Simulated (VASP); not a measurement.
OSZICAR of a VASP run on TbTe (space group Fm-3m):

**OSZICAR**
```
       N       E                     dE             d eps       ncg     rms          rms(c)
DAV:   1     0.430712815288E+02    0.43071E+02   -0.62085E+03  1034   0.105E+03
DAV:   2    -0.858081203896E+01   -0.51652E+02   -0.49452E+02  1292   0.214E+02
DAV:   3    -0.112072459435E+02   -0.26264E+01   -0.25710E+01  1388   0.355E+01
DAV:   4    -0.112587485569E+02   -0.51503E-01   -0.48940E-01  1403   0.519E+00
DAV:   5    -0.112597273278E+02   -0.97877E-03   -0.97710E-03  1435   0.570E-01    0.204E+01
DAV:   6    -0.112434040623E+02    0.16323E-01   -0.54710E-02  1420   0.155E+00    0.125E+01
DAV:   7    -0.112492276619E+02   -0.58236E-02   -0.37729E-02  1547   0.154E+00    0.270E-01
DAV:   8    -0.112475811194E+02    0.16465E-02   -0.84490E-03  1251   0.596E-01    0.805E-02
DAV:   9    -0.112476040497E+02   -0.22930E-04   -0.40260E-04  1281   0.170E-01    0.689E-02
DAV:  10    -0.112476037626E+02    0.28708E-06   -0.78210E-06  1271   0.234E-02    0.186E-02
DAV:  11    -0.112476037451E+02    0.17522E-07   -0.85443E-07  1279   0.910E-03
   1 F= -.11247604E+02 E0= -.11248268E+02  d E =0.199172E-02
```

Which electronic solver shows in the log?

It is blocked Davidson (ALGO = Normal, or the opening steps of other solvers). The INCAR had ALGO = Normal.

Can the final energy be trusted as converged?

The calculation finished and met its thresholds. It stopped with EDIFF = 1E-7, NELM = 100 (PBEsol GGA, plane waves, VASP's PBE PAW potentials (set 64)). The 4f electrons are frozen in the core of the lanthanide potential, so the 4f levels and their magnetism are missing.

The structure comes from a computed database's TbTe entry (Fm-3m); how it stands against other phases isn't given here. It was relaxed first. The electron count is odd and the run is not spin-polarised, which forces a metal.
